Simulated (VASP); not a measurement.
# Nb2SiN (P6/mmm) in VASP: a series of runs

Runs on Nb2SiN. Level: PBE. Tasks: single point.

All numbers are computed with VASP 6.6.1; they aren't measurements. Logs are shortened: lines on timing, memory, paths and dates and some standing lists are left out, and cuts for length are marked.

### 1 The cell of the first run

Symmetry: P6/mmm, No. 191, hexagonal system. Conventional cell: a = 3.175 Å, b = 3.175 Å, c = 6.435 Å, α = 90.00°, β = 90.00°, γ = 120.00°. Nb (site symmetry 6mm) is surrounded by 1 N at 1.29 Å. Si (site symmetry 6/mmm) is surrounded by 2 Nb at 1.93 Å. Around N (site symmetry 6/mmm) lie 2 Nb at 1.29 Å.

The cell was built by a generator and needn't be a form met in nature.

### 2 Single point, PBE (random cell by space group and Wyckoff sites (P6/mmm, No. 191))

Input file INCAR:

```
PREC = Accurate
ENCUT = 520
EDIFF = 1E-6
ISMEAR = 0
SIGMA = 0.1
LREAL = F
LASPH = T
NELM = 60
ALGO = Normal
ISIF = 2
LWAVE = F
LCHARG = T
GGA = PE
LELF = T
LVHAR = T
NBANDS = 26
```

Input file KPOINTS:

```
Automatic mesh
0
Gamma
  6 6 4
```

Input file POSCAR:

```
Nb2SiN
1.0
    3.1749839500      0.0000000000      0.0000000000
   -1.5874919700      2.7496167500      0.0000000000
    0.0000000000      0.0000000000      6.4350497200
Nb Si N
2 1 1
Direct
    0.0000000000      0.0000000000      0.8001391400
    0.0000000000      0.0000000000      0.1998608600
    0.0000000000      0.0000000000      0.5000000000
    0.0000000000      0.0000000000      0.0000000000
```

Potentials or basis: VASP PAW PBE potentials, release 64 (Nb_sv, Si, N).

Launch:

```sh
> cat potpaw_PBE.64/Nb_sv/POTCAR potpaw_PBE.64/Si/POTCAR potpaw_PBE.64/N/POTCAR > POTCAR
> mpirun -np 1 vasp_std > vasp.out
```

OUTCAR:

```text
PREC = Accurate
   ENCUT = 520
   EDIFF = 1E-6
   ISMEAR = 0
   LREAL = F
   LASPH = T
   NELM = 60
   ISIF = 2
   GGA = PE

 ion  position               nearest neighbor table
   1  0.000  0.000  0.800-   4 1.29   3 1.93   2 2.57
   2  0.000  0.000  0.200-   4 1.29   3 1.93   1 2.57
   3  0.000  0.000  0.500-   1 1.93   2 1.93
   4  0.000  0.000  0.000-   1 1.29   2 1.29

  LATTYP: Found a hexagonal cell.
 ALAT       =     3.1749839500
 C/A-ratio  =     2.0267975591

  Lattice vectors:

 A1 = (   3.1749839500,   0.0000000000,   0.0000000000)
 A2 = (  -1.5874919700,   2.7496167500,   0.0000000000)
 A3 = (   0.0000000000,   0.0000000000,   6.4350497200)

Analysis of symmetry for initial positions (statically):
=====================================================================
 Subroutine PRICEL returns:
 Original cell was already a primitive cell.

 Routine SETGRP: Setting up the symmetry group for a
 hexagonal supercell.

 Subroutine GETGRP returns: Found 24 space group operations
 (whereof 24 operations were pure point group operations)
 out of a pool of 24 trial point group operations.

The static configuration has the point symmetry D_6h.

Analysis of symmetry for dynamics (positions and initial velocities):
=====================================================================
 Subroutine PRICEL returns:
 Original cell was already a primitive cell.

 Routine SETGRP: Setting up the symmetry group for a
 hexagonal supercell.

 Subroutine GETGRP returns: Found 24 space group operations
 (whereof 24 operations were pure point group operations)
 out of a pool of 24 trial point group operations.

The dynamic configuration has the point symmetry D_6h.

 Subroutine INISYM returns: Found 24 space group operations
 (whereof 24 operations are pure point group operations),
 and found     1 'primitive' translations

----------------------------------------------------------------------------------------

                                     Primitive cell

  volume of cell :      56.1779

  direct lattice vectors                    reciprocal lattice vectors
     3.174983950  0.000000000  0.000000000     0.314962222  0.181843524  0.000000000
    -1.587491970  2.749616750  0.000000000     0.000000000  0.363687048  0.000000000
     0.000000000  0.000000000  6.435049720     0.000000000  0.000000000  0.155398955

  length of vectors
     3.174983950  3.174983941  6.435049720     0.363687047  0.363687048  0.155398955

  position of ions in fractional coordinates (direct lattice)
     0.000000000  0.000000000  0.800139140
     0.000000000  0.000000000  0.199860860
     0.000000000  0.000000000  0.500000000
     0.000000000  0.000000000  0.000000000

  ion indices of the primitive-cell ions
   primitive index   ion index
                 1           1
                 2           2
                 3           3
                 4           4

----------------------------------------------------------------------------------------

 KPOINTS: Automatic mesh

Automatic generation of k-mesh.
 Grid dimensions read from file:
 generate k-points for:    6    6    4

 Generating k-lattice:

  Cartesian coordinates                     Fractional coordinates (reciprocal lattice)
     0.052493704  0.030307254  0.000000000     0.166666667  0.000000000  0.000000000
     0.000000000  0.060614508  0.000000000     0.000000000  0.166666667  0.000000000
     0.000000000  0.000000000  0.038849739     0.000000000  0.000000000  0.250000000

  Length of vectors
     0.060614508  0.060614508  0.038849739

  Shift w.r.t. Gamma in fractional coordinates (k-lattice)
     0.000000000  0.000000000  0.000000000

 Subroutine IBZKPT returns following result:
 ===========================================

 Found     21 irreducible k-points:

 Following reciprocal coordinates:
            Coordinates               Weight
  0.000000  0.000000  0.000000      1.000000
  0.166667  0.000000  0.000000      6.000000
  0.333333  0.000000  0.000000      6.000000
  0.500000  0.000000  0.000000      3.000000
  0.166667  0.166667  0.000000      6.000000
  0.333333  0.166667  0.000000     12.000000
[... 13 lines left out ...]
  0.333333  0.166667  0.500000     12.000000
  0.333333  0.333333  0.500000      2.000000
   k-points           NKPTS =     21   k-points in BZ     NKDIM =     21   number of bands    NBANDS=     26
   number of dos      NEDOS =    301   number of ions     NIONS =      4
   total plane-waves  NPLWV =  27648
   dimension x,y,z NGX =    24 NGY =   24 NGZ =   48
   dimension x,y,z NGXF=    48 NGYF=   48 NGZF=   96
   ions per type =               2   1   1
   NGX,Y,Z   is equivalent  to a cutoff of  12.57, 12.57, 12.40 a.u.
   NGXF,Y,Z  is equivalent  to a cutoff of  25.13, 25.13, 24.80 a.u.
 SYSTEM =  unknown system
   PREC   = accura    normal or accurate (medium, high low for compatibility)
   ISTART =      0    job   : 0-new  1-cont  2-samecut
   ICHARG =      2    charge: 1-file 2-atom 10-const
   ISPIN  =      1    spin polarized calculation?
   LNONCOLLINEAR =      F non collinear calculations
   LSORBIT =      F    spin-orbit coupling
   LASPH  =      T    aspherical Exc in radial PAW
   ENCUT  =  520.0 eV  38.22 Ry    6.18 a.u.   5.90  5.90 11.96*2*pi/ulx,y,z
   NELM   =     60;   NELMIN=  2; NELMDL= -5     # of ELM steps
   EDIFF  = 0.1E-05   stopping-criterion for ELM
   LREAL  =      F    real-space projection
   EDIFFG = 0.1E-04   stopping-criterion for IOM
   NSW    =      0    number of steps for IOM
   IBRION =     -1    ionic relax: 0-MD 1-quasi-New 2-CG
   NFREE  =      0    steps in history (QN), initial steepest desc. (CG)
   ISIF   =      2    stress and relaxation
   ISYM   =      2    0-nonsym 1-usesym 2-fastsym
   POTIM  = 0.5000    time-step for ionic-motion
   TEBEG  =    0.0;   TEEND  =   0.0 temperature during run
   PSTRESS=    0.0 pullay stress
   NELECT =      35.0000    total number of electrons
   NUPDOWN=      -1.0000    fix difference up-down
   EMIN   =  10.00;   EMAX   =-10.00  energy-range for DOS
   EFERMI =   0.00;   METHOD = LEGACY
   ISMEAR =     0;   SIGMA  =   0.10  broadening in eV -4-tet -1-fermi 0-gaus
   EFERMI_NEDOS =   21; number of points for ismear=-14 and -15
   IALGO  =     38    algorithm
   IMIX   =      4    mixing-type and parameters
     AMIX     =   0.40;   BMIX     =  1.00
     AMIX_MAG =   1.60;   BMIX_MAG =  1.00
  volume/ion in A,a.u.               =      14.04        94.78
  Fermi-wavevector in a.u.,A,eV,Ry     =   1.398220  2.642253 26.599667  1.955020
  Thomas-Fermi vector in A             =   2.521400
   LORBIT       =      0    0 simple, 1 ext, 2 COOP (PROOUT), +10 PAW based schemes
   GGA     = PE    functional components
   LHFCALC =     F    Hartree Fock is set to
   AEXX    =    0.0000 exact exchange contribution
   IVDW    =     0    specifies the selected vdW correction
   LEPSILON=     F    determine dielectric tensor
   LRPA    =     F    only Hartree local field effects (RPA)
 non-spin polarized calculation
 Gauss-broadening in eV      SIGMA  =   0.10
  energy-cutoff  :      520.00
  volume of cell :       56.18
 maximum number of plane-waves:      1524
 NGX is ok and might be reduce to    24
   NGX = 11   NGY = 11   NGZ = 23

 number of electron      35.0000002 magnetization

 Free energy of the ion-electron system (eV)
  ---------------------------------------------------
  ext. energy  EPLUGINS =         0.00000000
  ---------------------------------------------------
  free energy    TOTEN  =         0.40467761 eV

  energy without entropy =        0.41926199  energy(sigma->0) =        0.41196980

 E-fermi :  10.6247     XC(G=0): -11.7779

 val. band max:       10.6130979364   @ k =   0.1667   0.0000   0.0000
 cond. band min:      10.6797686430   @ k =   0.3333   0.1667   0.0000
 fundamental gap:      0.0666707066
 Fermi energy:        10.6247021317

 k-point     1 :       0.0000    0.0000    0.0000
  band No.  band energies     occupation
      1     -45.6065      2.00000
      2     -45.4184      2.00000
      3     -26.2576      2.00000
      4     -25.0745      2.00000
      5     -20.4233      2.00000
      6     -20.4233      2.00000
[... 18 lines left out ...]
     25      18.5775      0.00000
     26      20.5024      0.00000

 k-point     2 :       0.1667    0.0000    0.0000
  band No.  band energies     occupation
      1     -45.5924      2.00000
      2     -45.4058      2.00000
      3     -26.2385      2.00000
      4     -25.0620      2.00000
      5     -20.5622      2.00000
      6     -20.4555      2.00000
[... 18 lines left out ...]
     25      19.0052      0.00000
     26      19.6084      0.00000

 k-point     3 :       0.3333    0.0000    0.0000
  band No.  band energies     occupation
      1     -45.5641      2.00000
      2     -45.3806      2.00000
      3     -26.2003      2.00000
      4     -25.0368      2.00000
      5     -20.8315      2.00000
      6     -20.5192      2.00000
[... 18 lines left out ...]
     25      18.7964      0.00000
     26      19.2689      0.00000

 k-point     4 :       0.5000    0.0000    0.0000
  band No.  band energies     occupation
      1     -45.5499      2.00000
      2     -45.3679      2.00000
      3     -26.1810      2.00000
      4     -25.0241      2.00000
      5     -20.9622      2.00000
      6     -20.5508      2.00000
[... 18 lines left out ...]
     25      16.4792      0.00000
     26      16.9123      0.00000

 k-point     5 :       0.1667    0.1667    0.0000
  band No.  band energies     occupation
      1     -45.5712      2.00000
      2     -45.3870      2.00000
      3     -26.2098      2.00000
      4     -25.0431      2.00000
      5     -20.7394      2.00000
      6     -20.5303      2.00000
[... 18 lines left out ...]
     25      19.2614      0.00000
     26      20.2053      0.00000

 k-point     6 :       0.3333    0.1667    0.0000
  band No.  band energies     occupation
      1     -45.5499      2.00000
      2     -45.3679      2.00000
      3     -26.1811      2.00000
      4     -25.0241      2.00000
      5     -20.8944      2.00000
      6     -20.6226      2.00000
[... 340 lines left out ...]
 k-point    18 :       0.5000    0.0000    0.5000
  band No.  band energies     occupation
      1     -45.5445      2.00000
      2     -45.3735      2.00000
      3     -26.1299      2.00000
      4     -25.0849      2.00000
      5     -20.9598      2.00000
      6     -20.5503      2.00000
[... 18 lines left out ...]
     25      16.7980      0.00000
     26      16.8883      0.00000

 k-point    19 :       0.1667    0.1667    0.5000
  band No.  band energies     occupation
      1     -45.5658      2.00000
      2     -45.3925      2.00000
      3     -26.1575      2.00000
      4     -25.1055      2.00000
      5     -20.7378      2.00000
      6     -20.5297      2.00000
[... 18 lines left out ...]
     25      16.4206      0.00000
     26      16.5489      0.00000

 k-point    20 :       0.3333    0.1667    0.5000
  band No.  band energies     occupation
      1     -45.5445      2.00000
      2     -45.3735      2.00000
      3     -26.1299      2.00000
      4     -25.0848      2.00000
      5     -20.8923      2.00000
      6     -20.6218      2.00000
[... 18 lines left out ...]
     25      16.2436      0.00000
     26      17.8244      0.00000

 k-point    21 :       0.3333    0.3333    0.5000
  band No.  band energies     occupation
      1     -45.5374      2.00000
      2     -45.3672      2.00000
      3     -26.1206      2.00000
      4     -25.0777      2.00000
      5     -20.7994      2.00000
      6     -20.7994      2.00000
[... 18 lines left out ...]
     25      15.8925      0.00000
     26      19.0120      0.00000

------------------------ aborting loop because EDIFF is reached ----------------------------------------

  FORCE on cell =-STRESS in cart. coord.  units (eV):
  Direction    XX          YY          ZZ          XY          YZ          ZX
  --------------------------------------------------------------------------------------
  -------------------------------------------------------------------------------------
  Total       -1.6051021     -1.6051021    216.7322744     -0.0000000     -0.0000000      0.0000000
  in kB      -45.7770337    -45.7770335   6181.1397838     -0.0000001     -0.0000000      0.0000000
  external PRESSURE =    2029.8619055 kB  Pullay stress =       0.0000000 kB

 VOLUME and BASIS-vectors are now :
 -----------------------------------------------------------------------------
  energy-cutoff  :      520.00
  volume of cell :       56.18
      direct lattice vectors                 reciprocal lattice vectors
     3.174983950  0.000000000  0.000000000     0.314962222  0.181843524  0.000000000
    -1.587491970  2.749616750  0.000000000     0.000000000  0.363687048  0.000000000
     0.000000000  0.000000000  6.435049720     0.000000000  0.000000000  0.155398955

 POSITION                                       TOTAL-FORCE (eV/Angst)
 -----------------------------------------------------------------------------------
      0.00000      0.00000      5.14894        -0.000000      0.000000    -53.922548
      0.00000      0.00000      1.28611        -0.000000     -0.000000     53.922548
      0.00000      0.00000      3.21752         0.000000      0.000000      0.000000
      0.00000      0.00000      0.00000         0.000000      0.000000      0.000000
 -----------------------------------------------------------------------------------
    total drift:                               -0.000000     -0.000000      0.000000

  FREE ENERGIE OF THE ION-ELECTRON SYSTEM (eV)
  ---------------------------------------------------
  free  energy   TOTEN  =         0.4046776095 eV

  energy  without entropy=        0.4192619853  energy(sigma->0) =        0.41196980
```

Wall time 45 s (1 thread of Intel Xeon Platinum 8488C (Sapphire Rapids), shared host); peak memory 0.18 GiB.

Results:

```
Free energy            : 0.4047 eV
Pressure               : 203.0 GPa
Largest force          : 53.923 eV/Å
Band gap on the k mesh : none (metal or under the smearing width)
```

Forces on the atoms (eV/Å):
```
Nb    0.000   0.000 -53.923
Nb    0.000   0.000  53.923
Si    0.000   0.000   0.000
N     0.000   0.000   0.000
```

Caveat: the k mesh is coarse (spacing up to 0.38 Å⁻¹), so the values aren't converged; the pressure on the cell as given is tens of GPa; forces of over 1 eV/Å show positions far from the minimum, so gaps and moduli don't describe the material at rest.

### 3 Single point, PBE (random cell by space group and Wyckoff sites (P6/mmm, No. 191))

Input file INCAR:

```
PREC = Accurate ; ENCUT = 520
EDIFF = 1E-7 ; ISMEAR = 0
SIGMA = 0.1 ; LREAL = F
LASPH = T ; NELM = 100
ALGO = Fast ; ISIF = 2
LWAVE = F ; LCHARG = F
GGA = PE ; NBANDS = 26
```

Input file KPOINTS:

```
regular mesh
0
Gamma
  18 18 6
```

Input file POSCAR:

```
Nb2SiN
1.0
    2.9729968427      0.0000000000      0.0000000000
   -1.4864984214      2.5746907911      0.0000000000
    0.0000000000      0.0000000000      9.1333539361
Nb Si N
2 1 1
Direct
    0.0000000000      0.0000000000      0.7963481345
    0.0000000000      0.0000000000      0.2036518655
    0.0000000000      0.0000000000      0.5000000000
    0.0000000000      0.0000000000      0.0000000000
```

Potentials or basis: VASP PAW PBE potentials, release 64 (Nb_sv, Si, N).

Launch:

```sh
> cat potpaw_PBE.64/Nb_sv/POTCAR potpaw_PBE.64/Si/POTCAR potpaw_PBE.64/N/POTCAR > POTCAR
> mpirun -np 1 vasp_std > vasp.out
```

It took 9.6 min on 1 thread of Intel Xeon Platinum 8488C (Sapphire Rapids), shared host; peak memory 0.37 GiB.

It converged, with:

- Free energy: -31.9827 eV
- Pressure: -0.2 GPa
- Largest force: 0.017 eV/Å
- Band gap on the k mesh: none (metal or under the smearing width)

Forces in eV/Å, atoms in the order of the input:
```
Nb   0.000  0.000  0.017
Nb   0.000  0.000 -0.017
Si   0.000  0.000  0.000
N    0.000  0.000  0.000
```

Stress tensor (GPa, compression positive):
```
-0.11  0.00  0.00
 0.00 -0.11  0.00
 0.00  0.00 -0.26
```

Levels at points of the mesh, in eV from the Fermi level:
| k point | band 13 | band 14 | band 15 | band 16 | band 17 | band 18 | band 19 | band 20 | band 21 | band 22 |
| --- | --- | --- | --- | --- | --- | --- | --- | --- | --- | --- |
| (0.00, 0.00, 0.00) | -3.92 | -1.69 | -0.97 | -0.97 | 0.48 | 0.48 | 0.53 | 0.53 | 2.49 | 2.86 |
| (0.50, 0.00, 0.00) | -4.01 | -2.77 | -2.76 | -1.78 | -1.64 | 0.60 | 1.86 | 1.99 | 2.80 | 3.25 |
| (0.00, 0.00, 0.50) | -3.61 | -3.14 | -0.97 | -0.97 | 0.48 | 0.48 | 0.52 | 0.52 | 2.78 | 2.78 |
| (0.50, 0.00, 0.50) | -3.42 | -2.85 | -2.51 | -1.77 | -0.67 | -0.27 | -0.15 | 1.72 | 3.96 | 4.16 |
